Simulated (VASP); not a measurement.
# KLuTe2 (CuAu-ordered zincblende type (invented)) (P-4m2) in VASP: single point with PBE

Aim: the single point of KLuTe2 (CuAu-ordered zincblende type (invented)) with PBE.

Program: VASP 6.6.1. These are calculated values, not measurements. Logs are shortened: lines on timing, memory, paths and dates and some standing lists are left out, and cuts for length are marked.

## (1) The cell of the first run

Symmetry: P-4m2, No. 115, tetragonal system. The conventional cell has a = 4.797 Å, b = 4.797 Å, c = 8.356 Å, α = 90.00°, β = 90.00°, γ = 90.00°. Within 4.6 Å of K (site symmetry -4m2) lie 4 Te at 3.48 Å. Lu (site symmetry -4m2) has 4 Te at 2.92 Å within 3.8 Å. Te (site symmetry 2mm) has 2 Lu at 2.92 Å and 2 K at 3.48 Å within 3.8 Å.

## (2) Single point, PBE (strain hydro of +0.005, then relaxed in part)

Input file INCAR:

```
PREC     = Accurate       # precision mode
ENCUT    = 520            # plane-wave cutoff, eV
EDIFF    = 1E-6           # SCF threshold, eV
ISMEAR   = 0              # smearing method
SIGMA    = 0.01           # smearing width, eV
LREAL    = F              # projectors in reciprocal space
LASPH    = T              # aspherical terms in the spheres
NELM     = 100            # most SCF steps
ALGO     = Normal         # electronic algorithm
ISIF     = 2              # what is computed and relaxed
LWAVE    = F              # write WAVECAR
LCHARG   = T              # write CHGCAR
GGA      = PE             # functional
LELF     = T              # ELF
LVHAR    = T            
NBANDS   = 31             # bands
```

Input file KPOINTS:

```
Automatic mesh
0
Gamma
  6 6 4
```

Input file POSCAR:

```
KLuTe2
1.0
    4.7972608814      0.0000000000      0.0000000000
    0.0000000000      4.7972608814      0.0000000000
    0.0000000000      0.0000000000      8.3563542855
K Lu Te
1 1 2
Direct
    0.0000000000      0.0000000000      0.0000000000
    0.5000000000      0.5000000000      0.5000000000
    0.0000000000      0.5000000000      0.3012254314
    0.5000000000      0.0000000000      0.6987745686
```

Potentials or basis: VASP PAW PBE potentials, release 64 (K_sv, Lu, Te).

Launch:

```bash
cat potpaw_PBE.64/K_sv/POTCAR potpaw_PBE.64/Lu/POTCAR potpaw_PBE.64/Te/POTCAR > POTCAR
mpirun -np 1 vasp_std > vasp.out
```

OUTCAR:

```text
PREC = Accurate
   ENCUT = 520
   EDIFF = 1E-6
   ISMEAR = 0
   LREAL = F
   LASPH = T
   NELM = 100
   ISIF = 2
   GGA = PE

 ion  position               nearest neighbor table
   1  0.000  0.000  0.000-   3 3.48   4 3.48   3 3.48   4 3.48
   2  0.500  0.500  0.500-   3 2.92   4 2.92   4 2.92   3 2.92
   3  0.000  0.500  0.301-   2 2.92   2 2.92   1 3.48   1 3.48
   4  0.500  0.000  0.699-   2 2.92   2 2.92   1 3.48   1 3.48

  LATTYP: Found a simple tetragonal cell.
 ALAT       =     4.7972608814
 C/A-ratio  =     1.7419011582

  Lattice vectors:

 A1 = (   4.7972608814,   0.0000000000,   0.0000000000)
 A2 = (   0.0000000000,   4.7972608814,   0.0000000000)
 A3 = (   0.0000000000,   0.0000000000,   8.3563542855)

Analysis of symmetry for initial positions (statically):
=====================================================================
 Subroutine PRICEL returns:
 Original cell was already a primitive cell.

 Routine SETGRP: Setting up the symmetry group for a
 simple tetragonal supercell.

 Subroutine GETGRP returns: Found  8 space group operations
 (whereof  8 operations were pure point group operations)
 out of a pool of 16 trial point group operations.

The static configuration has the point symmetry D_2d.

Analysis of symmetry for dynamics (positions and initial velocities):
=====================================================================
 Subroutine PRICEL returns:
 Original cell was already a primitive cell.

 Routine SETGRP: Setting up the symmetry group for a
 simple tetragonal supercell.

 Subroutine GETGRP returns: Found  8 space group operations
 (whereof  8 operations were pure point group operations)
 out of a pool of 16 trial point group operations.

The dynamic configuration has the point symmetry D_2d.

 Subroutine INISYM returns: Found  8 space group operations
 (whereof  8 operations are pure point group operations),
 and found     1 'primitive' translations

----------------------------------------------------------------------------------------

                                     Primitive cell

  volume of cell :     192.3107

  direct lattice vectors                    reciprocal lattice vectors
     4.797260881  0.000000000  0.000000000     0.208452287  0.000000000  0.000000000
     0.000000000  4.797260881  0.000000000     0.000000000  0.208452287  0.000000000
     0.000000000  0.000000000  8.356354286     0.000000000  0.000000000  0.119669412

  length of vectors
     4.797260881  4.797260881  8.356354286     0.208452287  0.208452287  0.119669412

  position of ions in fractional coordinates (direct lattice)
     0.000000000  0.000000000  0.000000000
     0.500000000  0.500000000  0.500000000
     0.000000000  0.500000000  0.301225431
     0.500000000  0.000000000  0.698774569

  ion indices of the primitive-cell ions
   primitive index   ion index
                 1           1
                 2           2
                 3           3
                 4           4

----------------------------------------------------------------------------------------

 KPOINTS: Automatic mesh

Automatic generation of k-mesh.
 Grid dimensions read from file:
 generate k-points for:    6    6    4

 Generating k-lattice:

  Cartesian coordinates                     Fractional coordinates (reciprocal lattice)
     0.034742048  0.000000000  0.000000000     0.166666667  0.000000000  0.000000000
     0.000000000  0.034742048  0.000000000     0.000000000  0.166666667  0.000000000
     0.000000000  0.000000000  0.029917353     0.000000000  0.000000000  0.250000000

  Length of vectors
     0.034742048  0.034742048  0.029917353

  Shift w.r.t. Gamma in fractional coordinates (k-lattice)
     0.000000000  0.000000000  0.000000000

 Subroutine IBZKPT returns following result:
 ===========================================

 Found     30 irreducible k-points:

 Following reciprocal coordinates:
            Coordinates               Weight
  0.000000  0.000000  0.000000      1.000000
  0.166667  0.000000  0.000000      4.000000
  0.333333  0.000000  0.000000      4.000000
  0.500000  0.000000  0.000000      2.000000
  0.166667  0.166667  0.000000      4.000000
  0.333333  0.166667  0.000000      8.000000
[... 16 lines left out ...]
  0.333333  0.000000  0.500000      4.000000
  0.500000  0.000000  0.500000      2.000000
 [... further k-points ...]
   k-points           NKPTS =     30   k-points in BZ     NKDIM =     30   number of bands    NBANDS=     31
   number of dos      NEDOS =    301   number of ions     NIONS =      4
   total plane-waves  NPLWV =  82944
   dimension x,y,z NGX =    36 NGY =   36 NGZ =   64
   dimension x,y,z NGXF=    72 NGYF=   72 NGZF=  128
   ions per type =               1   1   2
   NGX,Y,Z   is equivalent  to a cutoff of  12.48, 12.48, 12.73 a.u.
   NGXF,Y,Z  is equivalent  to a cutoff of  24.95, 24.95, 25.47 a.u.
 SYSTEM =  unknown system
   PREC   = accura    normal or accurate (medium, high low for compatibility)
   ISTART =      0    job   : 0-new  1-cont  2-samecut
   ICHARG =      2    charge: 1-file 2-atom 10-const
   ISPIN  =      1    spin polarized calculation?
   LNONCOLLINEAR =      F non collinear calculations
   LSORBIT =      F    spin-orbit coupling
   LASPH  =      T    aspherical Exc in radial PAW
   ENCUT  =  520.0 eV  38.22 Ry    6.18 a.u.   8.92  8.92 15.54*2*pi/ulx,y,z
   NELM   =    100;   NELMIN=  2; NELMDL= -5     # of ELM steps
   EDIFF  = 0.1E-05   stopping-criterion for ELM
   LREAL  =      F    real-space projection
   EDIFFG = 0.1E-04   stopping-criterion for IOM
   NSW    =      0    number of steps for IOM
   IBRION =     -1    ionic relax: 0-MD 1-quasi-New 2-CG
   NFREE  =      0    steps in history (QN), initial steepest desc. (CG)
   ISIF   =      2    stress and relaxation
   ISYM   =      2    0-nonsym 1-usesym 2-fastsym
   POTIM  = 0.5000    time-step for ionic-motion
   TEBEG  =    0.0;   TEEND  =   0.0 temperature during run
   PSTRESS=    0.0 pullay stress
   NELECT =      46.0000    total number of electrons
   NUPDOWN=      -1.0000    fix difference up-down
   EMIN   =  10.00;   EMAX   =-10.00  energy-range for DOS
   EFERMI =   0.00;   METHOD = LEGACY
   ISMEAR =     0;   SIGMA  =   0.01  broadening in eV -4-tet -1-fermi 0-gaus
   EFERMI_NEDOS =   21; number of points for ismear=-14 and -15
   IALGO  =     38    algorithm
   IMIX   =      4    mixing-type and parameters
     AMIX     =   0.40;   BMIX     =  1.00
     AMIX_MAG =   1.60;   BMIX_MAG =  1.00
  volume/ion in A,a.u.               =      48.08       324.44
  Fermi-wavevector in a.u.,A,eV,Ry     =   1.016232  1.920400 14.051115  1.032728
  Thomas-Fermi vector in A             =   2.149564
   LORBIT       =      0    0 simple, 1 ext, 2 COOP (PROOUT), +10 PAW based schemes
   GGA     = PE    functional components
   LHFCALC =     F    Hartree Fock is set to
   AEXX    =    0.0000 exact exchange contribution
   IVDW    =     0    specifies the selected vdW correction
   LEPSILON=     F    determine dielectric tensor
   LRPA    =     F    only Hartree local field effects (RPA)
 non-spin polarized calculation
 Gauss-broadening in eV      SIGMA  =   0.01
  energy-cutoff  :      520.00
  volume of cell :      192.31
 maximum number of plane-waves:      5216
 NGX is ok and might be reduce to    36
   NGX = 17   NGY = 17   NGZ = 31

 number of electron      45.9999995 magnetization

 Free energy of the ion-electron system (eV)
  ---------------------------------------------------
  ext. energy  EPLUGINS =         0.00000000
  ---------------------------------------------------
  free energy    TOTEN  =       -16.19584424 eV

  energy without entropy =      -16.19584424  energy(sigma->0) =      -16.19584424

 E-fermi :   0.4520     XC(G=0):  -7.1123

 val. band max:        0.3160631188   @ k =   0.0000   0.0000   0.0000
 cond. band min:       2.5859879743   @ k =   0.0000   0.0000   0.0000
 fundamental gap:      2.2699248556
 Fermi energy:         0.4519664816

 k-point     1 :       0.0000    0.0000    0.0000
  band No.  band energies     occupation
      1     -55.6390      2.00000
      2     -29.4757      2.00000
      3     -26.3456      2.00000
      4     -26.2695      2.00000
      5     -26.2695      2.00000
      6     -12.9915      2.00000
[... 23 lines left out ...]
     30       5.4755      0.00000
     31       6.0568      0.00000

 k-point     2 :       0.1667    0.0000    0.0000
  band No.  band energies     occupation
      1     -55.6390      2.00000
      2     -29.4754      2.00000
      3     -26.3452      2.00000
      4     -26.2724      2.00000
      5     -26.2693      2.00000
      6     -13.0019      2.00000
[... 23 lines left out ...]
     30       5.8177      0.00000
     31       6.3336      0.00000

 k-point     3 :       0.3333    0.0000    0.0000
  band No.  band energies     occupation
      1     -55.6389      2.00000
      2     -29.4749      2.00000
      3     -26.3443      2.00000
      4     -26.2782      2.00000
      5     -26.2691      2.00000
      6     -13.0216      2.00000
[... 23 lines left out ...]
     30       5.5902      0.00000
     31       6.1612      0.00000

 k-point     4 :       0.5000    0.0000    0.0000
  band No.  band energies     occupation
      1     -55.6389      2.00000
      2     -29.4746      2.00000
      3     -26.3438      2.00000
      4     -26.2811      2.00000
      5     -26.2690      2.00000
      6     -13.0312      2.00000
[... 635 lines left out ...]
     30       5.4540      0.00000
     31       5.7112      0.00000

 k-point    23 :       0.3333    0.0000    0.5000
  band No.  band energies     occupation
      1     -55.6389      2.00000
      2     -29.4749      2.00000
      3     -26.3443      2.00000
      4     -26.2782      2.00000
      5     -26.2691      2.00000
      6     -13.0215      2.00000
[... 23 lines left out ...]
     30       5.0903      0.00000
     31       5.8301      0.00000

 k-point    24 :       0.5000    0.0000    0.5000
  band No.  band energies     occupation
      1     -55.6389      2.00000
      2     -29.4746      2.00000
      3     -26.3438      2.00000
      4     -26.2811      2.00000
      5     -26.2689      2.00000
      6     -13.0310      2.00000
[... 23 lines left out ...]
     30       4.9122      0.00000
     31       5.9366      0.00000

 [... further k-points ...]

------------------------ aborting loop because EDIFF is reached ----------------------------------------

  FORCE on cell =-STRESS in cart. coord.  units (eV):
  Direction    XX          YY          ZZ          XY          YZ          ZX
  --------------------------------------------------------------------------------------
  -------------------------------------------------------------------------------------
  Total       -0.2402335     -0.2402335     -0.2923634      0.0000000      0.0000000      0.0000000
  in kB       -2.0014306     -2.0014306     -2.4357349      0.0000000      0.0000000      0.0000000
  external PRESSURE =      -2.1461987 kB  Pullay stress =       0.0000000 kB

 VOLUME and BASIS-vectors are now :
 -----------------------------------------------------------------------------
  energy-cutoff  :      520.00
  volume of cell :      192.31
      direct lattice vectors                 reciprocal lattice vectors
     4.797260881  0.000000000  0.000000000     0.208452287  0.000000000  0.000000000
     0.000000000  4.797260881  0.000000000     0.000000000  0.208452287  0.000000000
     0.000000000  0.000000000  8.356354286     0.000000000  0.000000000  0.119669412

 POSITION                                       TOTAL-FORCE (eV/Angst)
 -----------------------------------------------------------------------------------
      0.00000      0.00000      0.00000         0.000000     -0.000000      0.000000
      2.39863      2.39863      4.17818         0.000000     -0.000000      0.000000
      0.00000      2.39863      2.51715         0.000000      0.000000     -0.014204
      2.39863      0.00000      5.83921         0.000000      0.000000      0.014204
 -----------------------------------------------------------------------------------
    total drift:                                0.000000      0.000000      0.000000

  FREE ENERGIE OF THE ION-ELECTRON SYSTEM (eV)
  ---------------------------------------------------
  free  energy   TOTEN  =       -16.1958442383 eV

  energy  without entropy=      -16.1958442383  energy(sigma->0) =      -16.19584424
```

Run time: 2.3 min. Hardware: 1 thread of AMD EPYC 7R13 (Zen 3), shared host; peak memory 0.37 GiB.

What came out:

| Property | Result |
| --- | --- |
| Free energy | -16.1958 eV |
| Pressure | -0.2 GPa |
| Largest force | 0.014 eV/Å |
| Band gap on the k mesh | 2.27 eV |

Forces on the atoms (eV/Å):
```
K    0.000  0.000  0.000
Lu   0.000  0.000  0.000
Te   0.000  0.000 -0.014
Te   0.000  0.000  0.014
```

Caveat: the cell differs from its parent crystal (strain hydro of +0.005, then relaxed in part); spin-orbit coupling is left out, which moves the levels of the heavy elements.
